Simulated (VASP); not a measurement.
# ThRh3 (Pm-3m) in VASP: single point with PBEsol

Aim: the single point of ThRh3 with PBEsol.

Program: VASP 6.6.1. These are calculated values, not measurements. Logs are shortened: lines on timing, memory, paths and dates and some standing lists are left out, and cuts for length are marked.

### 1 The crystal as given

Symmetry: Pm-3m, No. 221, cubic system. Conventional cell: a = 4.277 Å, b = 4.277 Å, c = 4.277 Å, α = 90.00°, β = 90.00°, γ = 90.00°. Th (site symmetry m-3m) is surrounded by 12 Rh at 3.02 Å. Rh (site symmetry 4/mmm) is surrounded by 4 Th at 3.02 Å and 8 Rh at 3.02 Å.

The cell comes from a database or a generator and needn't be the stable form of this composition.

### 2 Single point, PBEsol

INCAR

```
SYSTEM = ThRh3
PREC = Accurate
ENCUT = 520
EDIFF = 1E-7
ISMEAR = 0
SIGMA = 0.05
LREAL = .FALSE.
LASPH = .TRUE.
NELM = 100
ALGO = Normal
ISIF = 2
LWAVE = .FALSE.
LCHARG = .TRUE.
GGA = PS
LELF = .TRUE.
LVHAR = .TRUE.
NBANDS = 36
```

KPOINTS

```
Automatic mesh
0
G
  6 6 6
  0 0 0
```

POSCAR

```
ThRh3
1.0
    4.2773842264      0.0000000000      0.0000000000
    0.0000000000      4.2773842264      0.0000000000
    0.0000000000      0.0000000000      4.2773842264
Th Rh
1 3
Direct
    0.0000000000      0.0000000000      0.0000000000
    0.0000000000      0.5000000000      0.5000000000
    0.5000000000      0.5000000000      0.0000000000
    0.5000000000      0.0000000000      0.5000000000
```

Potentials or basis: VASP PAW PBE potentials, release 64 (Th, Rh_pv).

Run with:

```sh
$ cat potpaw_PBE.64/Th/POTCAR potpaw_PBE.64/Rh_pv/POTCAR > POTCAR
$ mpirun -np 1 vasp_std > vasp.out
```

OUTCAR:

```text
SYSTEM = ThRh3
   PREC = Accurate
   ENCUT = 520
   EDIFF = 1E-7
   ISMEAR = 0
   LREAL = .FALSE.
   LASPH = .TRUE.
   NELM = 100
   ISIF = 2
   GGA = PS

 ion  position               nearest neighbor table
   1  0.000  0.000  0.000-   2 3.02   3 3.02   4 3.02   2 3.02   4 3.02   2 3.02   3 3.02   2 3.02
                             3 3.02   4 3.02   4 3.02   3 3.02
   2  0.000  0.500  0.500-   1 3.02   3 3.02   4 3.02   1 3.02   3 3.02   1 3.02   4 3.02   1 3.02
                             3 3.02   4 3.02   3 3.02   4 3.02
   3  0.500  0.500  0.000-   1 3.02   2 3.02   4 3.02   2 3.02   4 3.02   1 3.02   4 3.02   4 3.02
                             1 3.02   2 3.02   2 3.02   1 3.02
   4  0.500  0.000  0.500-   1 3.02   2 3.02   3 3.02   1 3.02   3 3.02   2 3.02   3 3.02   3 3.02
                             1 3.02   2 3.02   1 3.02   2 3.02

  LATTYP: Found a simple cubic cell.
 ALAT       =     4.2773842264

  Lattice vectors:

 A1 = (   4.2773842264,   0.0000000000,   0.0000000000)
 A2 = (   0.0000000000,   4.2773842264,   0.0000000000)
 A3 = (   0.0000000000,   0.0000000000,   4.2773842264)

Analysis of symmetry for initial positions (statically):
=====================================================================
 Subroutine PRICEL returns:
 Original cell was already a primitive cell.

 Routine SETGRP: Setting up the symmetry group for a
 simple cubic supercell.

 Subroutine GETGRP returns: Found 48 space group operations
 (whereof 48 operations were pure point group operations)
 out of a pool of 48 trial point group operations.

The static configuration has the point symmetry O_h .

Analysis of symmetry for dynamics (positions and initial velocities):
=====================================================================
 Subroutine PRICEL returns:
 Original cell was already a primitive cell.

 Routine SETGRP: Setting up the symmetry group for a
 simple cubic supercell.

 Subroutine GETGRP returns: Found 48 space group operations
 (whereof 48 operations were pure point group operations)
 out of a pool of 48 trial point group operations.

The dynamic configuration has the point symmetry O_h .

 Subroutine INISYM returns: Found 48 space group operations
 (whereof 48 operations are pure point group operations),
 and found     1 'primitive' translations

----------------------------------------------------------------------------------------

                                     Primitive cell

  volume of cell :      78.2591

  direct lattice vectors                    reciprocal lattice vectors
     4.277384226  0.000000000  0.000000000     0.233787742  0.000000000  0.000000000
     0.000000000  4.277384226  0.000000000     0.000000000  0.233787742  0.000000000
     0.000000000  0.000000000  4.277384226     0.000000000  0.000000000  0.233787742

  length of vectors
     4.277384226  4.277384226  4.277384226     0.233787742  0.233787742  0.233787742

  position of ions in fractional coordinates (direct lattice)
     0.000000000  0.000000000  0.000000000
     0.000000000  0.500000000  0.500000000
     0.500000000  0.500000000  0.000000000
     0.500000000  0.000000000  0.500000000

  ion indices of the primitive-cell ions
   primitive index   ion index
                 1           1
                 2           2
                 3           3
                 4           4

----------------------------------------------------------------------------------------

 KPOINTS: Automatic mesh

Automatic generation of k-mesh.
 Grid dimensions read from file:
 generate k-points for:    6    6    6

 Generating k-lattice:

  Cartesian coordinates                     Fractional coordinates (reciprocal lattice)
     0.038964624  0.000000000  0.000000000     0.166666667  0.000000000  0.000000000
     0.000000000  0.038964624  0.000000000     0.000000000  0.166666667  0.000000000
     0.000000000  0.000000000  0.038964624     0.000000000  0.000000000  0.166666667

  Length of vectors
     0.038964624  0.038964624  0.038964624

  Shift w.r.t. Gamma in fractional coordinates (k-lattice)
     0.000000000  0.000000000  0.000000000

 Subroutine IBZKPT returns following result:
 ===========================================

 Found     20 irreducible k-points:

 Following reciprocal coordinates:
            Coordinates               Weight
  0.000000  0.000000  0.000000      1.000000
  0.166667  0.000000  0.000000      6.000000
  0.333333  0.000000  0.000000      6.000000
  0.500000  0.000000  0.000000      3.000000
  0.166667  0.166667  0.000000     12.000000
  0.333333  0.166667  0.000000     24.000000
[... 12 lines left out ...]
  0.500000  0.500000  0.333333      6.000000
  0.500000  0.500000  0.500000      1.000000
   k-points           NKPTS =     20   k-points in BZ     NKDIM =     20   number of bands    NBANDS=     36
   number of dos      NEDOS =    301   number of ions     NIONS =      4
   total plane-waves  NPLWV =  32768
   dimension x,y,z NGX =    32 NGY =   32 NGZ =   32
   dimension x,y,z NGXF=    64 NGYF=   64 NGZF=   64
   ions per type =               1   3
   NGX,Y,Z   is equivalent  to a cutoff of  12.44, 12.44, 12.44 a.u.
   NGXF,Y,Z  is equivalent  to a cutoff of  24.87, 24.87, 24.87 a.u.
 SYSTEM =  ThRh3
   PREC   = accura    normal or accurate (medium, high low for compatibility)
   ISTART =      0    job   : 0-new  1-cont  2-samecut
   ICHARG =      2    charge: 1-file 2-atom 10-const
   ISPIN  =      1    spin polarized calculation?
   LNONCOLLINEAR =      F non collinear calculations
   LSORBIT =      F    spin-orbit coupling
   LASPH  =      T    aspherical Exc in radial PAW
   ENCUT  =  520.0 eV  38.22 Ry    6.18 a.u.   7.95  7.95  7.95*2*pi/ulx,y,z
   NELM   =    100;   NELMIN=  2; NELMDL= -5     # of ELM steps
   EDIFF  = 0.1E-06   stopping-criterion for ELM
   LREAL  =      F    real-space projection
   EDIFFG = 0.1E-05   stopping-criterion for IOM
   NSW    =      0    number of steps for IOM
   IBRION =     -1    ionic relax: 0-MD 1-quasi-New 2-CG
   NFREE  =      0    steps in history (QN), initial steepest desc. (CG)
   ISIF   =      2    stress and relaxation
   ISYM   =      2    0-nonsym 1-usesym 2-fastsym
   POTIM  = 0.5000    time-step for ionic-motion
   TEBEG  =    0.0;   TEEND  =   0.0 temperature during run
   PSTRESS=    0.0 pullay stress
   NELECT =      57.0000    total number of electrons
   NUPDOWN=      -1.0000    fix difference up-down
   EMIN   =  10.00;   EMAX   =-10.00  energy-range for DOS
   EFERMI =   0.00;   METHOD = LEGACY
   ISMEAR =     0;   SIGMA  =   0.05  broadening in eV -4-tet -1-fermi 0-gaus
   EFERMI_NEDOS =   21; number of points for ismear=-14 and -15
   IALGO  =     38    algorithm
   IMIX   =      4    mixing-type and parameters
     AMIX     =   0.40;   BMIX     =  1.00
     AMIX_MAG =   1.60;   BMIX_MAG =  1.00
  volume/ion in A,a.u.               =      19.56       132.03
  Fermi-wavevector in a.u.,A,eV,Ry     =   1.472951  2.783473 29.518976  2.169584
  Thomas-Fermi vector in A             =   2.587903
   LORBIT       =      0    0 simple, 1 ext, 2 COOP (PROOUT), +10 PAW based schemes
   GGA     = PS    functional components
   LHFCALC =     F    Hartree Fock is set to
   AEXX    =    0.0000 exact exchange contribution
   IVDW    =     0    specifies the selected vdW correction
   LEPSILON=     F    determine dielectric tensor
   LRPA    =     F    only Hartree local field effects (RPA)
 non-spin polarized calculation
 Gauss-broadening in eV      SIGMA  =   0.05
  energy-cutoff  :      520.00
  volume of cell :       78.26
 maximum number of plane-waves:      2176
 NGX is ok and might be reduce to    32
   NGX = 15   NGY = 15   NGZ = 15

 number of electron      56.9999988 magnetization

 Free energy of the ion-electron system (eV)
  ---------------------------------------------------
  ext. energy  EPLUGINS =         0.00000000
  ---------------------------------------------------
  free energy    TOTEN  =       -34.39563362 eV

  energy without entropy =      -34.38691020  energy(sigma->0) =      -34.39127191

 E-fermi :   8.2729     XC(G=0): -12.4498

 val. band max:        8.2641260259   @ k =   0.5000   0.3333   0.1667
 cond. band min:       8.2938236069   @ k =   0.3333   0.3333   0.1667
 fundamental gap:      0.0296975810
 Fermi energy:         8.2728922481

 k-point     1 :       0.0000    0.0000    0.0000
  band No.  band energies     occupation
      1     -37.4255      2.00000
      2     -37.4255      2.00000
      3     -37.4255      2.00000
      4     -37.3479      2.00000
      5     -37.3479      2.00000
      6     -37.3479      2.00000
[... 28 lines left out ...]
     35      11.2558      0.00000
     36      11.7106      0.00000

 k-point     2 :       0.1667    0.0000    0.0000
  band No.  band energies     occupation
      1     -37.4199      2.00000
      2     -37.4199      2.00000
      3     -37.4172      2.00000
      4     -37.3495      2.00000
      5     -37.3495      2.00000
      6     -37.3482      2.00000
[... 28 lines left out ...]
     35      11.3567      0.00000
     36      11.8095      0.00000

 k-point     3 :       0.3333    0.0000    0.0000
  band No.  band energies     occupation
      1     -37.4066      2.00000
      2     -37.4066      2.00000
      3     -37.3951      2.00000
      4     -37.3545      2.00000
      5     -37.3545      2.00000
      6     -37.3490      2.00000
[... 28 lines left out ...]
     35      11.6739      0.00000
     36      11.7972      0.00000
[... 586 lines left out ...]
 k-point    19 :       0.5000    0.5000    0.3333
  band No.  band energies     occupation
      1     -37.4405      2.00000
      2     -37.4249      2.00000
      3     -37.4154      2.00000
      4     -37.4154      2.00000
      5     -37.3053      2.00000
      6     -37.3053      2.00000
[... 28 lines left out ...]
     35      11.7098      0.00000
     36      11.7855      0.00000

 k-point    20 :       0.5000    0.5000    0.5000
  band No.  band energies     occupation
      1     -37.4511      2.00000
      2     -37.4241      2.00000
      3     -37.4241      2.00000
      4     -37.4241      2.00000
      5     -37.2970      2.00000
      6     -37.2970      2.00000
[... 28 lines left out ...]
     35      11.1242      0.00000
     36      11.7803      0.00000

------------------------ aborting loop because EDIFF is reached ----------------------------------------

  FORCE on cell =-STRESS in cart. coord.  units (eV):
  Direction    XX          YY          ZZ          XY          YZ          ZX
  --------------------------------------------------------------------------------------
  -------------------------------------------------------------------------------------
  Total       -9.8236079     -9.8236079     -9.8236079      0.0000000     -0.0000000      0.0000000
  in kB     -201.1160868   -201.1160868   -201.1160868      0.0000000     -0.0000000      0.0000000
  external PRESSURE =    -201.1160868 kB  Pullay stress =       0.0000000 kB

 VOLUME and BASIS-vectors are now :
 -----------------------------------------------------------------------------
  energy-cutoff  :      520.00
  volume of cell :       78.26
      direct lattice vectors                 reciprocal lattice vectors
     4.277384226  0.000000000  0.000000000     0.233787742  0.000000000  0.000000000
     0.000000000  4.277384226  0.000000000     0.000000000  0.233787742  0.000000000
     0.000000000  0.000000000  4.277384226     0.000000000  0.000000000  0.233787742

 POSITION                                       TOTAL-FORCE (eV/Angst)
 -----------------------------------------------------------------------------------
      0.00000      0.00000      0.00000         0.000000      0.000000      0.000000
      0.00000      2.13869      2.13869         0.000000      0.000000      0.000000
      2.13869      2.13869      0.00000         0.000000      0.000000      0.000000
      2.13869      0.00000      2.13869         0.000000      0.000000      0.000000
 -----------------------------------------------------------------------------------
    total drift:                                0.000000     -0.000000     -0.000000

  FREE ENERGIE OF THE ION-ELECTRON SYSTEM (eV)
  ---------------------------------------------------
  free  energy   TOTEN  =       -34.3956336230 eV

  energy  without entropy=      -34.3869101950  energy(sigma->0) =      -34.39127191
```

Run time: 24 s. Hardware: 1 thread of Intel Xeon 6975P-C (Granite Rapids), shared host; peak memory 0.21 GiB.

Results:

* Free energy: -34.3956 eV
* Pressure: -20.1 GPa
* Band gap on the k mesh: none (metal or under the smearing width)

Levels at points of the mesh, in eV from the Fermi level:
| k point | band 24 | band 25 | band 26 | band 27 | band 28 | band 29 | band 30 | band 31 | band 32 | band 33 |
| --- | --- | --- | --- | --- | --- | --- | --- | --- | --- | --- |
| (0.00, 0.00, 0.00) | -0.33 | -0.33 | 0.23 | 0.58 | 0.58 | 0.58 | 2.53 | 2.53 | 2.53 | 2.98 |
| (0.50, 0.00, 0.00) | -1.24 | -1.06 | -1.06 | -0.82 | -0.75 | -0.23 | 0.59 | 2.17 | 2.17 | 3.04 |
| (0.50, 0.50, 0.00) | -1.50 | -1.30 | -1.27 | -1.08 | -1.08 | -0.93 | -0.63 | 2.45 | 2.45 | 3.14 |
| (0.50, 0.50, 0.50) | -1.35 | -1.35 | 0.26 | 0.31 | 0.31 | 0.31 | 2.49 | 2.49 | 2.49 | 2.85 |

Caveat: so large a pressure means that the cell lies far from this level's equilibrium, or that cutoff or potentials fall short; the potentials were made for another functional, which shifts forces and pressure; spin-orbit coupling is left out, which moves the levels of the heavy elements.
